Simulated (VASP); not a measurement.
Computed with PBEsol GGA, VASP's PBE PAW potentials (set 64) (plane waves; VASP).

A VASP calculation is set up with these files.

### POSCAR
```
CdS(110) slab
1.0
  7.1598866099   0.0000000000   0.0000000000
  0.0000000000   6.7166299026   0.0000000000
  0.0000000000   0.0000000000  25.3118075892
Cd S
10 10
Cartesian
  0.8200180044   0.2120157639   8.9852329227
  6.3398686055   3.5703307152   8.9852329227
  4.7917265667   6.6274134725  10.5323010817
  2.3681600432   3.2690985212  10.5323010817
  1.2100567897   6.6631448219  12.6559037946
  5.9498298202   3.3048298706  12.6559037946
  4.7917265667   6.6274134725  14.7795065075
  2.3681600432   3.2690985212  14.7795065075
  0.8200180044   0.2120157639  16.3265746665
  6.3398686055   3.5703307152  16.3265746665
  1.3120273800   2.5273146442   8.3844423065
  5.8478592299   5.8856295955   8.3844423065
  4.7772422185   2.4631195041  10.5874825839
  2.3826443914   5.8214344554  10.5874825839
  1.2007163460   2.4878654843  12.6559037946
  5.9591702639   5.8461804356  12.6559037946
  4.7772422185   2.4631195041  14.7243250053
  2.3826443914   5.8214344554  14.7243250053
  1.3120273800   2.5273146442  16.9273652827
  5.8478592299   5.8856295955  16.9273652827
```

File KPOINTS:
```
Automatic mesh
0
Gamma
3 3 1
0 0 0
```

**INCAR**
```
ALGO = Normal
DIPOL = 0.5 0.5 0.5
EDIFF = 1E-6
ENCUT = 400
GGA = PS
IDIPOL = 3
ISMEAR = 0
LASPH = .TRUE.
LCHARG = .FALSE.
LDIPOL = .TRUE.
LMAXMIX = 4
LORBIT = 11
LREAL = Auto
LVHAR = .TRUE.
LWAVE = .FALSE.
NELM = 100
NELMIN = 4
PREC = Normal
SIGMA = 0.05
SYSTEM = CdS(110) slab
```

POTCAR, in this order: Cd S (PBE.64 set). Program: vasp_std. Read from the step before: WAVECAR.

The run wrote:

### OSZICAR
```
       N       E                     dE             d eps       ncg     rms          rms(c)
DAV:   1    -0.657671913209E+02   -0.65767E+02   -0.66442E-06   768   0.129E-02    0.842E-03
DAV:   2    -0.657671913116E+02    0.93278E-08   -0.75530E-07   640   0.667E-03    0.440E-03
DAV:   3    -0.657671913162E+02   -0.45948E-08   -0.20475E-07   536   0.211E-03    0.179E-03
DAV:   4    -0.657671913096E+02    0.65556E-08   -0.10633E-07   480   0.163E-03
   1 F= -.65767191E+02 E0= -.65767191E+02  d E =-.176485E-12
```

**OUTCAR**
```
------------------------ aborting loop because EDIFF is reached ----------------------------------------
  FORCE on cell =-STRESS in cart. coord.  units (eV):
  Direction    XX          YY          ZZ          XY          YZ          ZX
  --------------------------------------------------------------------------------------
  Total       -2.1322777     -1.5074031     -1.0631713      0.0000000      0.0000000      0.0000000
  in kB       -2.8065554     -1.9840804     -1.3993718      0.0000000      0.0000000      0.0000000
  external PRESSURE =      -2.0633359 kB  Pullay stress =       0.0000000 kB
  volume of cell :     1217.25
      direct lattice vectors                 reciprocal lattice vectors
     7.159886610  0.000000000  0.000000000     0.139667016  0.000000000  0.000000000
     0.000000000  6.716629903  0.000000000     0.000000000  0.148884190  0.000000000
     0.000000000  0.000000000 25.311807589     0.000000000  0.000000000  0.039507254
 POSITION                                       TOTAL-FORCE (eV/Angst)
 -----------------------------------------------------------------------------------
      0.82002      0.21202      8.98523        -0.034904      0.013813     -0.022151
      6.33987      3.57033      8.98523         0.034904      0.013813     -0.022151
      4.79173      6.62741     10.53230        -0.015616      0.005565     -0.040221
      2.36816      3.26910     10.53230         0.015616      0.005565     -0.040221
      1.21006      6.66314     12.65590        -0.001830     -0.013484     -0.000000
      5.94983      3.30483     12.65590         0.001830     -0.013484     -0.000000
      4.79173      6.62741     14.77951        -0.015616      0.005565      0.040221
      2.36816      3.26910     14.77951         0.015616      0.005565      0.040221
      0.82002      0.21202     16.32657        -0.034904      0.013813      0.022151
      6.33987      3.57033     16.32657         0.034904      0.013813      0.022151
      1.31203      2.52731      8.38444        -0.023193     -0.000915      0.018872
      5.84786      5.88563      8.38444         0.023193     -0.000915      0.018872
      4.77724      2.46312     10.58748        -0.006722      0.004021     -0.003444
      2.38264      5.82143     10.58748         0.006722      0.004021     -0.003444
      1.20072      2.48787     12.65590         0.009336     -0.031486     -0.000000
      5.95917      5.84618     12.65590        -0.009336     -0.031486     -0.000000
      4.77724      2.46312     14.72433        -0.006722      0.004021      0.003444
      2.38264      5.82143     14.72433         0.006722      0.004021      0.003444
      1.31203      2.52731     16.92737        -0.023193     -0.000915     -0.018872
      5.84786      5.88563     16.92737         0.023193     -0.000915     -0.018872
 -----------------------------------------------------------------------------------
    total drift:                                0.000000      0.020935     -0.000001
  FREE ENERGIE OF THE ION-ELECTRON SYSTEM (eV)
  ---------------------------------------------------
  free  energy   TOTEN  =       -65.7671913096 eV

  energy  without entropy=      -65.7671913096  energy(sigma->0) =      -65.76719131

 total charge

# of ion       s       p       d       tot
------------------------------------------
    1        0.476   0.311   9.545  10.331
    2        0.476   0.311   9.545  10.331
    3        0.432   0.328   9.555  10.314
    4        0.432   0.328   9.555  10.314
    5        0.431   0.333   9.554  10.318
    6        0.431   0.333   9.554  10.318
    7        0.432   0.328   9.555  10.314
    8        0.432   0.328   9.555  10.314
    9        0.476   0.311   9.545  10.331
   10        0.476   0.311   9.545  10.331
   11        1.336   2.332   0.000   3.668
   12        1.336   2.332   0.000   3.668
   13        1.319   2.371   0.000   3.690
   14        1.319   2.371   0.000   3.690
   15        1.320   2.366   0.000   3.685
   16        1.320   2.366   0.000   3.685
   17        1.319   2.371   0.000   3.690
   18        1.319   2.371   0.000   3.690
   19        1.336   2.332   0.000   3.668
   20        1.336   2.332   0.000   3.668
--------------------------------------------------
tot         17.752  26.763  95.508 140.023
```
(Selected blocks of OUTCAR.)

File OUTCAR:
```
 val. band max:       -3.1428230138   @ k =   0.0000   0.0000   0.0000

 cond. band min:      -1.4224326831   @ k =   0.0000   0.0000   0.0000


 Fermi energy:        -2.8997676503

 k-point     1 :       0.0000    0.0000    0.0000
  band No.  band energies     occupation
      1     -15.3269      2.00000
      2     -15.1258      2.00000
      3     -14.9850      2.00000
      4     -14.9138      2.00000
      5     -14.8645      2.00000
      6     -14.8574      2.00000
      7     -14.6950      2.00000
      8     -14.6869      2.00000
      9     -14.5401      2.00000
     10     -14.5327      2.00000
     11     -10.7808      2.00000
     12     -10.7587      2.00000
     13     -10.7398      2.00000
     14     -10.7398      2.00000
     15     -10.6886      2.00000
     16     -10.6791      2.00000
     17     -10.6694      2.00000
     18     -10.6607      2.00000
     19     -10.6430      2.00000
     20     -10.6229      2.00000
     21     -10.5927      2.00000
     22     -10.5914      2.00000
     23     -10.5804      2.00000
     24     -10.5575      2.00000
     25     -10.5462      2.00000
     26     -10.5409      2.00000
     27     -10.5328      2.00000
     28     -10.4837      2.00000
     29     -10.4492      2.00000
     30     -10.4418      2.00000
     31     -10.4282      2.00000
     32     -10.4262      2.00000
     33     -10.4258      2.00000
     34     -10.4233      2.00000
     35     -10.4094      2.00000
     36     -10.3721      2.00000
     37     -10.3585      2.00000
     38     -10.3419      2.00000
     39     -10.3206      2.00000
     40     -10.3184      2.00000
     41     -10.3087      2.00000
     42     -10.3049      2.00000
     43     -10.3045      2.00000
     44     -10.2899      2.00000
     45     -10.2736      2.00000
     46     -10.2463      2.00000
     47     -10.2400      2.00000
     48     -10.2110      2.00000
     49     -10.1968      2.00000
     50     -10.1931      2.00000
     51     -10.1899      2.00000
...
```

This is a static run: the electronic loop converged and the atoms were not moved. Forces of up to about 0.04 eV/Å remain, so the geometry is not fully relaxed.

The cell is a thin slab with vacuum, built from CdS (wurtzite): (110) face.
